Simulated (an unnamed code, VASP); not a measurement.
# Cross-check of SrH3PbI between VASP and the unnamed code

Aim: how closely do two programs agree when they are given the same cell, functional and k mesh? The cell is invented: As first built, before any earlier steps moved the atoms or strained the cell (in the runner's words): Pb for half of the Sr in the Sr2H3I structure of space group P-3m1. It may not be a known or stable phase. The cell is taken from a series of runs on this material, whose earlier steps may have relaxed, scaled, displaced or heated it; both programs get it as it stands.

Method: plane waves, with VASP 6.6.1 beside it; PBEsol, in the unnamed code.

## (1) The starting structure

It takes space group P3m1 (No. 156, trigonal). Conventional cell: a = 4.020 Å, b = 4.020 Å, c = 7.279 Å, α = 90.00°, β = 90.00°, γ = 120.00°. Nearest to Sr lie 7 H at 2.34 to 2.66 Å and 3 I at 3.30 Å. Nearest to Pb lie 7 H at 2.34 to 2.66 Å and 3 I at 3.30 Å. Nearest to H lie 6 H at 2.54 Å and 3 Pb at 2.66 Å and 3 Sr at 2.66 Å. H has 3 Pb at 2.34 Å and 1 Sr at 2.34 Å nearest. H has 3 Sr at 2.34 Å and 1 Pb at 2.34 Å nearest. Nearest to I lie 3 Pb at 3.30 Å and 3 Sr at 3.30 Å. It derives from Sr2H3I. As first built, before any earlier steps moved the atoms or strained the cell (in the runner's words): Pb for half of the Sr in the Sr2H3I structure of space group P-3m1. Farther neighbours and most contacts between anions are not listed.

Coordinates:

```cif
data_structure
_symmetry_space_group_name_H-M 'P 1'
_symmetry_Int_Tables_number 1
_cell_length_a 4.0200
_cell_length_b 4.0200
_cell_length_c 7.2794
_cell_angle_alpha 90.000
_cell_angle_beta 90.000
_cell_angle_gamma 120.000
_cell_volume 101.88
loop_
_atom_site_label
_atom_site_type_symbol
_atom_site_fract_x
_atom_site_fract_y
_atom_site_fract_z
_atom_site_occupancy
Sr1 Sr 0.66667 0.33333 0.67866 1
Pb2 Pb 0.33333 0.66667 0.32134 1
H3 H 0.00000 0.00000 0.50000 1
H4 H 0.66667 0.33333 0.35725 1
H5 H 0.33333 0.66667 0.64275 1
I6 I 0.00000 0.00000 0.00000 1
```

## (2) VASP: relaxation of cell and atoms, PBEsol

The relaxed volume is the usual yardstick between codes: in a stiff, nearly cubic crystal its relative difference is about their pressure difference at one cell divided by the bulk modulus.

Lines of VASP's logs that name or quote its potential files are left out.

INCAR reads:

```
SYSTEM = SrH3PbI
ALGO = Normal
EDIFF = 1E-6
EDIFFG = -0.02
ENCUT = 600
GGA = PS
IBRION = 2
ISIF = 3
ISMEAR = 0
LASPH = .TRUE.
LCHARG = .FALSE.
LREAL = .FALSE.
LWAVE = .FALSE.
NELM = 100
NSW = 80
PREC = Accurate
SIGMA = 0.03
```

POSCAR reads:

```
SrH3PbI
1.0
    4.0199856213      0.0000000000      0.0000000000
   -2.0099928106      3.4814096709      0.0000000000
    0.0000000000      0.0000000000      7.2794033972
Sr Pb H I
1 1 3 1
Direct
    0.6666666667      0.3333333333      0.6786552900
    0.3333333333      0.6666666667      0.3213447100
    0.0000000000      0.0000000000      0.5000000000
    0.6666666667      0.3333333333      0.3572515000
    0.3333333333      0.6666666667      0.6427485000
    0.0000000000      0.0000000000      0.0000000000
```

KPOINTS reads:

```
k-points
0
G
  6 6 4
  0 0 0
```

PAW data sets: Sr_sv, Pb_d, H and I (PBE family, release 64).

Launch:

```
> mpirun -np 1 vasp_std > vasp.out
```

Numbers of over 12 decimals in the logs are rounded to 6 here.

The log of the run:

```text
[banner, memory and clock lines left out]
POSCAR found type information on POSCAR SrPbH I
 POSCAR found :  4 types and       6 ions
|                                                                             |
|                                                                             |
|     You enforced a specific xc type in the INCAR file but a different       |
|     [... a line on the potential file left out ...]
|     I HOPE YOU KNOW WHAT YOU ARE DOING!                                     |
|                                                                             |

 LDA part: xc-table for (Slater+PW92), standard interpolation
 POSCAR, INCAR and KPOINTS ok, starting setup
 FFT: planning ... GRIDC
 FFT: planning ... GRID_SOFT
 FFT: planning ... GRID
 WAVECAR not read
 entering main loop
N       E                     dE             d eps       ncg     rms          rms(c)
DAV:   1     0.303157463882E+03    0.30316E+03   -0.17012E+04  1008   0.175E+03
DAV:   2     0.102198427404E+02   -0.29294E+03   -0.28305E+03  1038   0.420E+02
DAV:   3    -0.196916196414E+02   -0.29911E+02   -0.29441E+02  1641   0.127E+02
DAV:   4    -0.211110983674E+02   -0.14195E+01   -0.14158E+01  1477   0.215E+01
DAV:   5    -0.211872894852E+02   -0.76191E-01   -0.76178E-01  1545   0.484E+00    0.242E+01
DAV:   6    -0.197258382197E+02    0.14615E+01   -0.18927E+00  1325   0.119E+01    0.130E+01
DAV:   7    -0.194844407689E+02    0.24140E+00   -0.23622E+00  1539   0.131E+01    0.207E+00
DAV:   8    -0.194865176564E+02   -0.20769E-02   -0.46476E-01  1267   0.538E+00    0.127E+00
DAV:   9    -0.194861212534E+02    0.39640E-03   -0.21569E-02  1292   0.886E-01    0.761E-01
DAV:  10    -0.194853214239E+02    0.79983E-03   -0.10152E-02  1325   0.989E-01    0.209E-01
DAV:  11    -0.194852699306E+02    0.51493E-04   -0.10446E-03  1301   0.222E-01    0.195E-01
DAV:  12    -0.194852184932E+02    0.51437E-04   -0.21544E-04  1400   0.856E-02    0.795E-02
DAV:  13    -0.194852229426E+02   -0.44494E-05   -0.67411E-05  1328   0.447E-02    0.247E-02
DAV:  14    -0.194852247228E+02   -0.17802E-05   -0.75171E-06  1062   0.186E-02    0.227E-02
DAV:  15    -0.194852237029E+02    0.10199E-05   -0.19668E-06  1001   0.125E-02    0.288E-03
DAV:  16    -0.194852236948E+02    0.80404E-08   -0.57751E-07   724   0.597E-03
   1 F= -.19485224E+02 E0= -.19485224E+02  d E =-.194852E+02
[... from here on, the cycles between the ionic steps are left out ...]
   2 F= -.19604850E+02 E0= -.19604850E+02  d E =-.119626E+00
   3 F= -.19617623E+02 E0= -.19617623E+02  d E =-.132399E+00
   4 F= -.19617698E+02 E0= -.19617698E+02  d E =-.132474E+00
   5 F= -.19630758E+02 E0= -.19630758E+02  d E =-.130601E-01
   6 F= -.19643877E+02 E0= -.19643877E+02  d E =-.261791E-01
   7 F= -.19643983E+02 E0= -.19643983E+02  d E =-.262851E-01
   8 F= -.19648696E+02 E0= -.19648696E+02  d E =-.471322E-02
   9 F= -.19650922E+02 E0= -.19650922E+02  d E =-.693843E-02
  10 F= -.19653323E+02 E0= -.19653323E+02  d E =-.240117E-02
  11 F= -.19656369E+02 E0= -.19656369E+02  d E =-.544726E-02
  12 F= -.19657019E+02 E0= -.19657019E+02  d E =-.650101E-03
       N       E                     dE             d eps       ncg     rms          rms(c)
DAV:   1    -0.196629500928E+02   -0.59304E-02   -0.29631E-01  1344   0.716E+00    0.471E-01
DAV:   2    -0.196584764277E+02    0.44737E-02   -0.17584E-02  1390   0.215E+00    0.198E-01
DAV:   3    -0.196574141464E+02    0.10623E-02   -0.53133E-03  1596   0.104E+00    0.132E-01
DAV:   4    -0.196574420000E+02   -0.27854E-04   -0.25811E-04  1427   0.156E-01    0.117E-01
DAV:   5    -0.196574716128E+02   -0.29613E-04   -0.99000E-05  1791   0.517E-02    0.414E-02
DAV:   6    -0.196574815458E+02   -0.99330E-05   -0.15689E-05  1737   0.252E-02    0.162E-02
DAV:   7    -0.196574831421E+02   -0.15963E-05   -0.35701E-06  1285   0.282E-02    0.106E-02
DAV:   8    -0.196574826452E+02    0.49690E-06   -0.94236E-07   709   0.863E-03
  13 F= -.19657483E+02 E0= -.19657483E+02  d E =-.111370E-02
[... lines that VASP prints between these steps are left out, but for these:]
 ZBRENT: interpolating
 ZBRENT: interpolating
 ZBRENT: can't locate minimum, use default step
 reached required accuracy - stopping structural energy minimisation
```

Parts of OUTCAR (step 2):

```text
 ion  position               nearest neighbor table
   1  0.667  0.333  0.679-   5 2.34   5 2.34   5 2.34   4 2.34   3 2.66   3 2.66   3 2.66   6 3.30
                             6 3.30   6 3.30   2 3.49   2 3.49   2 3.49
   2  0.333  0.667  0.321-   4 2.34   4 2.34   4 2.34   5 2.34   6 3.30   6 3.30   6 3.30   1 3.49
                             1 3.49   1 3.49
   3  0.000  0.000  0.500-   1 2.66   1 2.66   1 2.66
   4  0.667  0.333  0.357-   2 2.34   2 2.34   2 2.34   1 2.34
   5  0.333  0.667  0.643-   1 2.34   1 2.34   1 2.34   2 2.34
   6  0.000  0.000  0.000-   1 3.30   2 3.30   2 3.30   1 3.30   1 3.30   2 3.30

----------------------------------------------------------------------------------------

  volume of cell :     101.8768

  direct lattice vectors                    reciprocal lattice vectors
     4.019985621  0.000000000  0.000000000     0.248757109  0.143619984  0.000000000
    -2.009992811  3.481409671  0.000000000     0.000000000  0.287239967  0.000000000
     0.000000000  0.000000000  7.279403397     0.000000000  0.000000000  0.137373895

 Following reciprocal coordinates:
            Coordinates               Weight
  0.000000  0.000000  0.000000      1.000000
  0.166667  0.000000  0.000000      6.000000
  0.333333  0.000000  0.000000      6.000000
  0.500000  0.000000  0.000000      3.000000
  0.166667  0.166667  0.000000      6.000000
  0.333333  0.166667  0.000000     12.000000
  0.333333  0.333333  0.000000      2.000000
  0.000000  0.000000  0.250000      2.000000
  0.166667  0.000000  0.250000      6.000000
  0.000000  0.166667  0.250000      6.000000
  0.333333  0.000000  0.250000      6.000000
  0.000000  0.333333  0.250000      6.000000
[...]
13       0.0613      2.00000
     14       0.8426      2.00000
     15       1.2558      2.00000
     16       1.4056      2.00000
     17       2.1419      2.00000
     18       5.7073      0.00000
     19       6.4196      0.00000
     20       8.2337      0.00000
     21       8.7550      0.00000

 k-point    16 :      -0.1667    0.5000    0.2500
  band No.  band energies     occupation
      1     -30.6005      2.00000
      2     -12.9269      2.00000
      3     -12.9064      2.00000
      4     -12.8270      2.00000
      5     -12.7733      2.00000
      6     -12.7325      2.00000
      7     -12.6926      2.00000
      8     -12.6300      2.00000
      9     -12.6114      2.00000
     10      -8.5699      2.00000
     11      -4.2996      2.00000
     12      -0.5349      2.00000
     13      -0.0516      2.00000
     14       0.9618      2.00000
     15       1.1605      2.00000
     16       1.8132      2.00000
     17       1.9765      2.00000
     18       5.5421      0.00000
     19       6.7493      0.00000
     20       8.1593      0.00000
     21       8.6605      0.00000

 k-point    17 :       0.3333    0.3333    0.2500
  band No.  band energies     occupation
      1     -30.5983      2.00000
      2     -12.9121      2.00000
      3     -12.8868      2.00000
      4     -12.8814      2.00000
      5     -12.7504      2.00000
      6     -12.7474      2.00000
      7     -12.6785      2.00000
      8     -12.6728      2.00000
      9     -12.5996      2.00000
     10      -8.5098      2.00000
     11      -4.0478      2.00000
     12      -0.3586      2.00000
     13       0.1544      2.00000
     14       0.2135      2.00000
     15       1.0043      2.00000
     16       1.4360      2.00000
     17       1.6519      2.00000
     18       6.0740      0.00000
     19       6.3771      0.00000
     20       8.0764      0.00000
     21       8.9164      0.00000

 k-point    18 :       0.0000    0.0000    0.5000
  band No.  band energies     occupation
      1     -30.6173      2.00000
      2     -12.8682      2.00000
      3     -12.7983      2.00000
      4     -12.7983      2.00000
      5     -12.7857      2.00000
      6     -12.7501      2.00000
      7     -12.7501      2.00000
      8     -12.5616      2.00000
      9     -12.5616      2.00000
     10      -8.9871      2.00000
     11      -5.7177      2.00000
     12      -0.1372      2.00000
     13       0.6893      2.00000
     14       2.4272      2.00000
     15       2.4272      2.00000
     16       3.5252      2.00000
     17       4.5204      2.00000
     18       6.3443      0.00000
     19       6.3443      0.00000
     20       6.9211      0.00000
     21       7.8533      0.00000

------------------------ aborting loop because EDIFF is reached ----------------------------------------

  FORCE on cell =-STRESS in cart. coord.  units (eV):
  Direction    XX          YY          ZZ          XY          YZ          ZX
  --------------------------------------------------------------------------------------
  augment    89.91252    89.91254    89.98397     0.00002    -0.00000    -0.00000
  -------------------------------------------------------------------------------------
  Total       -0.0034115     -0.0034115     -0.1116150     -0.0000000      0.0000000      0.0000000
  in kB       -0.0484502     -0.0484502     -1.5851791     -0.0000000      0.0000000      0.0000000
  external PRESSURE =      -0.5606932 kB  Pullay stress =       0.0000000 kB

 VOLUME and BASIS-vectors are now :
 -----------------------------------------------------------------------------
  energy-cutoff  :      600.00
  volume of cell :      112.81
      direct lattice vectors                 reciprocal lattice vectors
     4.166034336  0.000000000  0.000000000     0.240036428  0.138585096 -0.000000000
    -2.083017168  3.607891568 -0.000000000    -0.000000000  0.277170192 -0.000000000
     0.000000000  0.000000000  7.505478835    -0.000000000 -0.000000000  0.133236003

 POSITION                                       TOTAL-FORCE (eV/Angst)
 -----------------------------------------------------------------------------------
      2.08302      1.20263      5.13441        -0.000000     -0.000000     -0.009687
     -0.00000      2.40526      2.52554        -0.000000     -0.000000     -0.011465
      0.00000      0.00000      3.81548         0.000000      0.000000      0.004752
      2.08302      1.20263      2.71238         0.000000      0.000000      0.013853
     -0.00000      2.40526      4.67516        -0.000000     -0.000000     -0.003245
      0.00000      0.00000      7.40620         0.000000      0.000000      0.005793
 -----------------------------------------------------------------------------------
    total drift:                               -0.000000      0.000000     -0.000479

  FREE ENERGIE OF THE ION-ELECTRON SYSTEM (eV)
  ---------------------------------------------------
  free  energy   TOTEN  =       -19.6574826452 eV

  energy  without entropy=      -19.6574826452  energy(sigma->0) =      -19.65748265

 reached required accuracy - stopping structural energy minimisation

[... 6 further parts left out ...]
```

CONTCAR:

```
SrH3PbI
   1.00000000000000
     4.1660343362723360    0.0000000000020585    0.0000000000000000
    -2.0830171680825686    3.6078915682557353   -0.0000000000000000
     0.0000000000000000    0.0000000000000000    7.5054788348134958
  Sr              Pb              H               I
     1     1     3     1
Direct
     0.6666666667000030    0.3333333332999970    0.6840889278135911
     0.3333333332999970    0.6666666667000030    0.3364931717361034
     0.0000000000000000    0.0000000000000000    0.5083594730468625
     0.6666666667000030    0.3333333332999970    0.3613866830018014
     0.3333333332999970    0.6666666667000030    0.6228999002303957
     0.0000000000000000    0.0000000000000000    0.9867718441712461
```

[end of part 1 of 2]

[Lines on the potential files, build, host, timing and source positions are cut from VASP's logs without a mark.]

[Logs are printed without paths, hosts, clocks, repeated set-up lines and the standing remarks that a program may print on its own settings, such as how far it seeks lower states.]

[Hosts, paths, dates, database ids (printed as entryN), source tags and the programs' standing remarks are cut or masked in the printed files.]

[VASP runs that did not converge can be left out without a line of their own.]
